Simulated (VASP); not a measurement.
# SrNbO3 (perovskite prototype) (Pm-3m) in VASP: further runs

The runs below take SrNbO3 (perovskite prototype) through single point, relaxation of cell and atoms, with PBEsol.

Everything below comes from runs of VASP 6.6.1. Logs are shortened: lines on timing, memory, paths and dates and some standing lists are left out, and cuts for length are marked.

**1. The cell of the first run**

The structure is cubic, space group Pm-3m (No. 221). Conventional cell: a = 4.018 Å, b = 4.018 Å, c = 4.018 Å, α = 90.00°, β = 90.00°, γ = 90.00°. Within 3.7 Å of Sr (site symmetry m-3m) lie 12 O at 2.84 Å and 8 Nb at 3.48 Å. Nb (site symmetry m-3m) has 6 O at 2.01 Å within 2.7 Å. Within 2.7 Å of O (site symmetry 4/mmm) lie 2 Nb at 2.01 Å.

**2. Single point, PBEsol, collinear spin, ferromagnetic start**

INCAR

```
SYSTEM = SrNbO3
  PREC = Accurate
  ENCUT = 520
  EDIFF = 1E-6
  ISMEAR = -1
  SIGMA = 0.05
  LREAL = .FALSE.
  LASPH = .TRUE.
  NELM = 150
  ALGO = Normal
  ISIF = 2
  LWAVE = .FALSE.
  LCHARG = .FALSE.
  ISPIN = 2
  MAGMOM = 0 1 0 0 0
  LORBIT = 11
  LMAXMIX = 4
  GGA = PS
  NBANDS = 32
```

KPOINTS

```
regular mesh
0
G
  6 6 6
  0 0 0
```

POSCAR

```
SrNbO3
1.0
    4.0181367434      0.0000000000      0.0000000000
    0.0000000000      4.0181367434      0.0000000000
    0.0000000000      0.0000000000      4.0181367434
Sr Nb O
1 1 3
Direct
    0.5000000000      0.5000000000      0.5000000000
    0.0000000000      0.0000000000      0.0000000000
    0.5000000000      0.0000000000      0.0000000000
    0.0000000000      0.5000000000      0.0000000000
    0.0000000000      0.0000000000      0.5000000000
```

Potentials or basis: VASP PAW PBE potentials, release 64 (Sr_sv, Nb_sv, O).

Command:

```console
cat potpaw_PBE.64/Sr_sv/POTCAR potpaw_PBE.64/Nb_sv/POTCAR potpaw_PBE.64/O/POTCAR > POTCAR
mpirun -np 1 vasp_std > vasp.out
```

OUTCAR:

```text
SYSTEM = SrNbO3
   PREC = Accurate
   ENCUT = 520
   EDIFF = 1E-6
   ISMEAR = -1
   LREAL = .FALSE.
   LASPH = .TRUE.
   NELM = 150
   ISIF = 2
   ISPIN = 2
   LORBIT = 11
   GGA = PS

 ion  position               nearest neighbor table
   1  0.500  0.500  0.500-   3 2.84   4 2.84   5 2.84   3 2.84   4 2.84   3 2.84   5 2.84   3 2.84
                             4 2.84   5 2.84   4 2.84   5 2.84   2 3.48   2 3.48   2 3.48   2 3.48
   2  0.000  0.000  0.000-   3 2.01   4 2.01   5 2.01   5 2.01   4 2.01   3 2.01   1 3.48   1 3.48
                             1 3.48   1 3.48   1 3.48   1 3.48   1 3.48   1 3.48
   3  0.500  0.000  0.000-   2 2.01   2 2.01   1 2.84   1 2.84   1 2.84   1 2.84
   4  0.000  0.500  0.000-   2 2.01   2 2.01   1 2.84   1 2.84   1 2.84   1 2.84
   5  0.000  0.000  0.500-   2 2.01   2 2.01   1 2.84   1 2.84   1 2.84   1 2.84

  LATTYP: Found a simple cubic cell.
 ALAT       =     4.0181367434

  Lattice vectors:

 A1 = (   4.0181367434,   0.0000000000,   0.0000000000)
 A2 = (   0.0000000000,   4.0181367434,   0.0000000000)
 A3 = (   0.0000000000,   0.0000000000,   4.0181367434)

Analysis of symmetry for initial positions (statically):
=====================================================================
 Subroutine PRICEL returns:
 Original cell was already a primitive cell.

 Routine SETGRP: Setting up the symmetry group for a
 simple cubic supercell.

 Subroutine GETGRP returns: Found 48 space group operations
 (whereof 48 operations were pure point group operations)
 out of a pool of 48 trial point group operations.

The static configuration has the point symmetry O_h .

Analysis of symmetry for dynamics (positions and initial velocities):
=====================================================================
 Subroutine PRICEL returns:
 Original cell was already a primitive cell.

 Routine SETGRP: Setting up the symmetry group for a
 simple cubic supercell.

 Subroutine GETGRP returns: Found 48 space group operations
 (whereof 48 operations were pure point group operations)
 out of a pool of 48 trial point group operations.

The dynamic configuration has the point symmetry O_h .

Analysis of structural, dynamic, and magnetic symmetry:
=====================================================================
 Subroutine PRICEL returns:
 Original cell was already a primitive cell.

 Routine SETGRP: Setting up the symmetry group for a
 simple cubic supercell.

 Subroutine GETGRP returns: Found 48 space group operations
 (whereof 48 operations were pure point group operations)
 out of a pool of 48 trial point group operations.

The overall configuration has the point symmetry O_h .

 Subroutine INISYM returns: Found 48 space group operations
 (whereof 48 operations are pure point group operations),
 and found     1 'primitive' translations

----------------------------------------------------------------------------------------

                                     Primitive cell

  volume of cell :      64.8745

  direct lattice vectors                    reciprocal lattice vectors
     4.018136743  0.000000000  0.000000000     0.248871570  0.000000000  0.000000000
     0.000000000  4.018136743  0.000000000     0.000000000  0.248871570  0.000000000
     0.000000000  0.000000000  4.018136743     0.000000000  0.000000000  0.248871570

  length of vectors
     4.018136743  4.018136743  4.018136743     0.248871570  0.248871570  0.248871570

  position of ions in fractional coordinates (direct lattice)
     0.500000000  0.500000000  0.500000000
     0.000000000  0.000000000  0.000000000
     0.500000000  0.000000000  0.000000000
     0.000000000  0.500000000  0.000000000
     0.000000000  0.000000000  0.500000000

  ion indices of the primitive-cell ions
   primitive index   ion index
                 1           1
                 2           2
                 3           3
                 4           4
                 5           5

[... 28 lines left out ...]
  0.000000  0.000000  0.000000      1.000000
  0.166667  0.000000  0.000000      6.000000
  0.333333  0.000000  0.000000      6.000000
  0.500000  0.000000  0.000000      3.000000
  0.166667  0.166667  0.000000     12.000000
  0.333333  0.166667  0.000000     24.000000
[... 12 lines left out ...]
  0.500000  0.500000  0.333333      6.000000
  0.500000  0.500000  0.500000      1.000000
   k-points           NKPTS =     20   k-points in BZ     NKDIM =     20   number of bands    NBANDS=     32
   number of dos      NEDOS =    301   number of ions     NIONS =      5
   total plane-waves  NPLWV =  27000
   dimension x,y,z NGX =    30 NGY =   30 NGZ =   30
   dimension x,y,z NGXF=    60 NGYF=   60 NGZF=   60
   ions per type =               1   1   3
   NGX,Y,Z   is equivalent  to a cutoff of  12.41, 12.41, 12.41 a.u.
   NGXF,Y,Z  is equivalent  to a cutoff of  24.82, 24.82, 24.82 a.u.
 SYSTEM =  SrNbO3
   PREC   = accura    normal or accurate (medium, high low for compatibility)
   ISTART =      0    job   : 0-new  1-cont  2-samecut
   ICHARG =      2    charge: 1-file 2-atom 10-const
   ISPIN  =      2    spin polarized calculation?
   LNONCOLLINEAR =      F non collinear calculations
   LSORBIT =      F    spin-orbit coupling
   LASPH  =      T    aspherical Exc in radial PAW
   ENCUT  =  520.0 eV  38.22 Ry    6.18 a.u.   7.47  7.47  7.47*2*pi/ulx,y,z
   NELM   =    150;   NELMIN=  2; NELMDL= -5     # of ELM steps
   EDIFF  = 0.1E-05   stopping-criterion for ELM
   LREAL  =      F    real-space projection
   EDIFFG = 0.1E-04   stopping-criterion for IOM
   NSW    =      0    number of steps for IOM
   IBRION =     -1    ionic relax: 0-MD 1-quasi-New 2-CG
   NFREE  =      0    steps in history (QN), initial steepest desc. (CG)
   ISIF   =      2    stress and relaxation
   ISYM   =      2    0-nonsym 1-usesym 2-fastsym
   POTIM  = 0.5000    time-step for ionic-motion
   TEBEG  =    0.0;   TEEND  =   0.0 temperature during run
   PSTRESS=    0.0 pullay stress
   NELECT =      41.0000    total number of electrons
   NUPDOWN=      -1.0000    fix difference up-down
   EMIN   =  10.00;   EMAX   =-10.00  energy-range for DOS
   EFERMI =   0.00;   METHOD = LEGACY
   ISMEAR =    -1;   SIGMA  =   0.05  broadening in eV -4-tet -1-fermi 0-gaus
   EFERMI_NEDOS =   21; number of points for ismear=-14 and -15
   IALGO  =     38    algorithm
   IMIX   =      4    mixing-type and parameters
     AMIX     =   0.40;   BMIX     =  1.00
     AMIX_MAG =   1.60;   BMIX_MAG =  1.00
  volume/ion in A,a.u.               =      12.97        87.56
  Fermi-wavevector in a.u.,A,eV,Ry     =   1.404898  2.654872 26.854334  1.973738
  Thomas-Fermi vector in A             =   2.527413
   LORBIT       =     11    0 simple, 1 ext, 2 COOP (PROOUT), +10 PAW based schemes
   GGA     = PS    functional components
   LHFCALC =     F    Hartree Fock is set to
   AEXX    =    0.0000 exact exchange contribution
   IVDW    =     0    specifies the selected vdW correction
   LEPSILON=     F    determine dielectric tensor
   LRPA    =     F    only Hartree local field effects (RPA)
 spin polarized calculation
  energy-cutoff  :      520.00
  volume of cell :       64.87
 maximum number of plane-waves:      1775
 NGX is ok and might be reduce to    30
   NGX = 15   NGY = 15   NGZ = 15

 number of electron      40.9999978 magnetization      -0.0006822

 number of electron      40.9999978 magnetization       0.0002852

 Free energy of the ion-electron system (eV)
  ---------------------------------------------------
  ext. energy  EPLUGINS =         0.00000000
  ---------------------------------------------------
  free energy    TOTEN  =       -43.07805239 eV

  energy without entropy =      -43.06545900  energy(sigma->0) =      -43.07175570

 E-fermi :   7.6976     XC(G=0): -11.3905

 val. band max:        7.6848020804   @ k =   0.1667   0.1667   0.1667
 cond. band min:       7.7460912380   @ k =   0.1667   0.1667   0.1667
 fundamental gap:      0.0612891576
 Fermi energy:         7.6975727205

 spin component 1

 k-point     1 :       0.0000    0.0000    0.0000
  band No.  band energies     occupation
      1     -48.7826      1.00000
      2     -28.5951      1.00000
      3     -25.0226      1.00000
      4     -25.0226      1.00000
      5     -25.0226      1.00000
      6     -12.8191      1.00000
[... 689 lines left out ...]
     31      16.1497      0.00000
     32      17.5314      0.00000
 Fermi energy:         7.6975727205

 spin component 2

 k-point     1 :       0.0000    0.0000    0.0000
  band No.  band energies     occupation
      1     -48.7824      1.00000
      2     -28.5950      1.00000
      3     -25.0224      1.00000
      4     -25.0224      1.00000
      5     -25.0224      1.00000
      6     -12.8191      1.00000
[... 689 lines left out ...]
     31      16.1498      0.00000
     32      17.5315      0.00000

------------------------ aborting loop because EDIFF is reached ----------------------------------------

  FORCE on cell =-STRESS in cart. coord.  units (eV):
  Direction    XX          YY          ZZ          XY          YZ          ZX
  --------------------------------------------------------------------------------------
  -------------------------------------------------------------------------------------
  Total        0.0006978      0.0006978      0.0006978      0.0000000      0.0000000      0.0000000
  in kB        0.0172326      0.0172326      0.0172326      0.0000000      0.0000000      0.0000000
  external PRESSURE =       0.0172326 kB  Pullay stress =       0.0000000 kB

 VOLUME and BASIS-vectors are now :
 -----------------------------------------------------------------------------
  energy-cutoff  :      520.00
  volume of cell :       64.87
      direct lattice vectors                 reciprocal lattice vectors
     4.018136743  0.000000000  0.000000000     0.248871570  0.000000000  0.000000000
     0.000000000  4.018136743  0.000000000     0.000000000  0.248871570  0.000000000
     0.000000000  0.000000000  4.018136743     0.000000000  0.000000000  0.248871570

 POSITION                                       TOTAL-FORCE (eV/Angst)
 -----------------------------------------------------------------------------------
      2.00907      2.00907      2.00907         0.000000      0.000000      0.000000
      0.00000      0.00000      0.00000         0.000000      0.000000      0.000000
      2.00907      0.00000      0.00000         0.000000      0.000000      0.000000
      0.00000      2.00907      0.00000         0.000000      0.000000      0.000000
      0.00000      0.00000      2.00907         0.000000      0.000000      0.000000
 -----------------------------------------------------------------------------------
    total drift:                                0.000000     -0.000000      0.000000

  FREE ENERGIE OF THE ION-ELECTRON SYSTEM (eV)
  ---------------------------------------------------
  free  energy   TOTEN  =       -43.0780523927 eV

  energy  without entropy=      -43.0654590023  energy(sigma->0) =      -43.07175570

 total charge

# of ion       s       p       d       tot
------------------------------------------
    1        1.993   5.746   0.192   7.930
    2        2.190   6.124   2.270  10.584
    3        1.557   3.478   0.000   5.036
    4        1.557   3.478   0.000   5.036
    5        1.557   3.478   0.000   5.036
--------------------------------------------------
tot          8.855  22.304   2.462  33.621

 magnetization (x)

# of ion       s       p       d       tot
------------------------------------------
    1       -0.000  -0.000   0.000   0.000
    2        0.000   0.000   0.000   0.000
    3        0.000  -0.000   0.000  -0.000
    4        0.000  -0.000   0.000  -0.000
    5        0.000  -0.000   0.000  -0.000
--------------------------------------------------
tot          0.000  -0.000   0.000   0.000
```

It took 51 s on 1 thread of Intel Xeon Platinum 8559C (Emerald Rapids), shared host; peak memory 0.23 GiB.

Results:

```yaml
Free_energy: -43.0781 eV
Pressure: 0.0 GPa
Net_moment: 0.00 μB per cell
Valence_electrons_inside_the_program's_atomic_spheres: Sr 7.93; Nb 10.58; O 5.04
```

Levels at points of the mesh, in eV from the Fermi level:
Spin up:
```tsv
k point	band 18	band 19	band 20	band 21	band 22	band 23
(0.00, 0.00, 0.00)	-3.97	-3.97	-3.97	-1.18	-1.18	-1.18
(0.50, 0.00, 0.00)	-5.41	-4.19	-4.19	-0.87	1.54	1.54
(0.50, 0.50, 0.00)	-5.08	-4.66	-3.64	1.58	1.58	2.45
(0.50, 0.50, 0.50)	-3.56	-3.56	-3.56	2.84	2.84	2.84
```
Spin down:
```
           k point  band 16  band 17  band 18  band 19  band 20  band 21  band 22  band 23  band 24  band 25
(0.00, 0.00, 0.00)    -4.69    -4.69    -3.97    -3.97    -3.97    -1.18    -1.18    -1.18     1.70     1.70
(0.50, 0.00, 0.00)    -5.78    -5.78    -5.41    -4.19    -4.19    -0.87     1.54     1.54     3.15     3.42
(0.50, 0.50, 0.00)    -6.41    -5.08    -5.08    -4.66    -3.64     1.58     1.58     2.45     3.48     4.54
(0.50, 0.50, 0.50)    -7.40    -7.40    -3.56    -3.56    -3.56     2.84     2.84     2.84     3.01     3.01
```

Caveat: the PAW data sets were made with another functional, which shifts forces and pressure a little.

**3. Relaxation of cell and atoms, PBEsol, collinear spin, ferromagnetic start**

INCAR

```
PREC     = Accurate       # precision mode
ENCUT    = 600            # plane-wave cutoff, eV
EDIFF    = 1E-6           # SCF threshold, eV
ISMEAR   = -1             # smearing method
SIGMA    = 0.05           # smearing width, eV
LREAL    = False          # projectors in reciprocal space
LASPH    = True           # aspherical terms in the spheres
NELM     = 150            # most SCF steps
ALGO     = Normal         # electronic algorithm
ISIF     = 3              # what is computed and relaxed
LWAVE    = False          # write WAVECAR
LCHARG   = False          # write CHGCAR
ISPIN    = 2              # spin polarisation
MAGMOM   = 0 1 0 0 0      # initial moments
LORBIT   = 11             # projections on sites
LMAXMIX  = 4              # l up to which the mixer works
GGA      = PS             # functional
IBRION   = 2              # ionic algorithm
NSW      = 60             # ionic steps
EDIFFG   = -0.01          # ionic threshold
```

KPOINTS

```
Automatic mesh
0
Gamma
  6 6 6
```

Changes to POSCAR since step 2:

```diff
@@ -2,5 +2,5 @@
 1.0
-    4.0181367434      0.0000000000      0.0000000000
-    0.0000000000      4.0181367434      0.0000000000
-    0.0000000000      0.0000000000      4.0181367434
+    4.0200000000      0.0000000000      0.0000000000
+    0.0000000000      4.0200000000      0.0000000000
+    0.0000000000      0.0000000000      4.0200000000
 Sr Nb O
```

Potentials or basis: VASP PAW PBE potentials, release 64 (Sr_sv, Nb_sv, O).

Command:

```console
cat potpaw_PBE.64/Sr_sv/POTCAR potpaw_PBE.64/Nb_sv/POTCAR potpaw_PBE.64/O/POTCAR > POTCAR
mpirun -np 1 vasp_std > vasp.out
```

Run time: 84 s. Hardware: 1 thread of Intel Xeon Platinum 8559C (Emerald Rapids), shared host; peak memory 0.25 GiB.

The run converged. Its results:

```yaml
Free_energy: -43.0851 eV
Relaxed_volume: 12.96 Å³/atom
Relaxed_cell: a = 4.017 Å, b = 4.017 Å, c = 4.017 Å, α = 90.00°, β = 90.00°, γ = 90.00°
Space_group_after_relaxing_to_0.05_Å: Pm-3m (No. 221)
Energy_gained_by_relaxing: 0.0 meV/atom
Ionic_steps: 3
Pressure_after_relaxing: 0.0 GPa
Net_moment: 0.00 μB per cell
Valence_electrons_inside_the_program's_atomic_spheres: Sr 7.93; Nb 10.58; O 5.03
```

The path:
```tsv
step	energy change (eV)	largest force (eV/Å)	pressure (GPa)	volume (Å³)
1	0.0000	0.0000	-0.41	64.96
2	0.0001	0.0000	0.49	64.65
3	-0.0002	0.0000	0.00	64.82
```

Final structure:
```
Sr Nb O
1.0
     4.01708    0.00000    0.00000
     0.00000    4.01708    0.00000
     0.00000    0.00000    4.01708
Sr Nb O
1 1 3
Direct
  0.50000 0.50000 0.50000
  0.00000 0.00000 0.00000
  0.50000 0.00000 0.00000
  0.00000 0.50000 0.00000
  0.00000 0.00000 0.50000
```

Levels at points of the mesh, in eV from the Fermi level:
Spin up:
```csv
k point,band 16,band 17,band 18,band 19,band 20,band 21,band 22,band 23,band 24,band 25
"(0.00, 0.00, 0.00)",-4.69,-4.69,-3.98,-3.98,-3.98,-1.18,-1.18,-1.18,1.70,1.71
"(0.50, 0.00, 0.00)",-5.79,-5.79,-5.42,-4.19,-4.19,-0.87,1.55,1.55,3.16,3.47
"(0.50, 0.50, 0.00)",-6.41,-5.09,-5.09,-4.66,-3.65,1.59,1.59,2.45,3.48,4.54
"(0.50, 0.50, 0.50)",-7.40,-7.40,-3.56,-3.56,-3.56,2.84,2.84,2.85,3.01,3.01
```
Spin down:
```tsv
k point	band 18	band 19	band 20	band 21	band 22	band 23
(0.00, 0.00, 0.00)	-3.98	-3.98	-3.98	-1.18	-1.18	-1.18
(0.50, 0.00, 0.00)	-5.42	-4.19	-4.19	-0.87	1.55	1.55
(0.50, 0.50, 0.00)	-5.09	-4.66	-3.65	1.59	1.59	2.45
(0.50, 0.50, 0.50)	-3.56	-3.56	-3.56	2.84	2.84	2.84
```

Caveat: the PAW data sets were made with another functional, which shifts forces and pressure a little.
